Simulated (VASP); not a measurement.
Calculation: PBE GGA, VASP's PBE PAW potentials (set 64) (plane waves; VASP 6.6.1).

VASP ran on this input.

KPOINTS:
```
Automatic mesh
0
Gamma
7 7 1
0 0 0
```

POSCAR:
```
Si on CeO2
3.8402970
  1.0000000000   0.0000000000   0.0000000000
 -0.4999998698   0.8660254663   0.0000000000
  0.0000000000   0.0000000000   8.3492860057
O Ce Si
6 3 6
direct
  0.6666670000   0.3333330000   0.2277437063
  0.3333330000   0.6666670000   0.3252573276
  0.0000000000   0.0000000000   0.2770042670
  0.0000000000   0.0000000000   0.4249588997
  0.6666670000   0.3333330000   0.3758702419
  0.3333330000   0.6666670000   0.4753255806
  0.3333330000   0.6666670000   0.2520300828
  0.0000000000   0.0000000000   0.3505512430
  0.6666670000   0.3333330000   0.4496109652
  0.3333330000   0.6666670000   0.5770295769
  0.6666670000   0.3333330000   0.5559344905
  0.0000000000   0.0000000000   0.6750839118
  0.3333330000   0.6666670000   0.6512525138
  0.6666670000   0.3333330000   0.7701514880
  0.0000000000   0.0000000000   0.7497347048
```

**INCAR**
```
ALGO = Normal
DIPOL = 0.5 0.5 0.5
EDIFF = 1E-6
ENCUT = 450
GGA = PE
IDIPOL = 3
ISMEAR = 1
LASPH = .TRUE.
LCHARG = .FALSE.
LDIPOL = .TRUE.
LMAXMIX = 6
LORBIT = 11
LREAL = Auto
LVHAR = .TRUE.
LWAVE = .FALSE.
NELM = 100
NELMIN = 4
PREC = Normal
SIGMA = 0.1
SYMPREC = 1E-4
SYSTEM = Si on CeO2
```

POTCAR, in this order: O Ce Si (PBE.64 set). Program: vasp_std. Read from the step before: WAVECAR.

Q: What will the output report for the number of irreducible k-points (NKPTS), largest plane-wave count, number of space-group operations, FFT grid (NGX, NGY, NGZ)?

A: 
- number of irreducible k-points (NKPTS): 8
- largest plane-wave count: 8955
- number of space-group operations: 6
- FFT grid (NGX, NGY, NGZ): 20 × 20 × 168

The cell is a stack of two materials on one in-plane lattice. The run is not spin-polarised, so no magnetic state was tried.
